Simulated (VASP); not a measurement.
OSZICAR of a VASP run on TaN (space group P-62m):

**OSZICAR**
```
       N       E                     dE             d eps       ncg     rms          rms(c)
DAV:   1     0.460089092522E+03    0.46009E+03   -0.26956E+04  3920   0.180E+03
DAV:   2    -0.482622039499E+02   -0.50835E+03   -0.49622E+03  4640   0.505E+02
DAV:   3    -0.767225826213E+02   -0.28460E+02   -0.28054E+02  4720   0.113E+02
DAV:   4    -0.773523105208E+02   -0.62973E+00   -0.62535E+00  4776   0.159E+01
DAV:   5    -0.773678656652E+02   -0.15555E-01   -0.15542E-01  4804   0.199E+00    0.441E+01
DAV:   6    -0.676957663098E+02    0.96721E+01   -0.63612E+01  4828   0.442E+01    0.190E+01
DAV:   7    -0.675308052304E+02    0.16496E+00   -0.27288E+00  4544   0.992E+00    0.105E+01
DAV:   8    -0.674827486439E+02    0.48057E-01   -0.36674E-01  4744   0.404E+00    0.102E+00
DAV:   9    -0.674690441946E+02    0.13704E-01   -0.56858E-02  4964   0.164E+00    0.391E-01
DAV:  10    -0.674690355490E+02    0.86456E-05   -0.17228E-02  4928   0.673E-01    0.179E-01
DAV:  11    -0.674685847811E+02    0.45077E-03   -0.53217E-03  4912   0.412E-01    0.516E-02
DAV:  12    -0.674685608975E+02    0.23884E-04   -0.28690E-04  4808   0.108E-01    0.151E-02
DAV:  13    -0.674685627138E+02   -0.18163E-05   -0.18503E-05  5324   0.277E-02    0.604E-03
DAV:  14    -0.674685617101E+02    0.10037E-05   -0.15090E-06  5104   0.797E-03    0.177E-03
DAV:  15    -0.674685616711E+02    0.38972E-07   -0.65085E-08  2784   0.225E-03
   1 F= -.70127529E+02 E0= -.70127529E+02  d E =0.000000E+00
```

Question: Which electronic solver shows in the log?

Answer: It is blocked Davidson (ALGO = Normal, or the opening steps of other solvers). The INCAR had ALGO = Normal.

Question: Can the final energy be trusted as converged?

Answer: The run converged. It stopped with EDIFF = 1E-7, NELM = 100 (PBE GGA with D3 dispersion (Becke-Johnson damping), plane waves, VASP's PBE PAW potentials (set 64)).

The structure comes from a measured TaN entry (P-62m) of the Crystallography Open Database, whose conditions weren't checked. It was relaxed first.
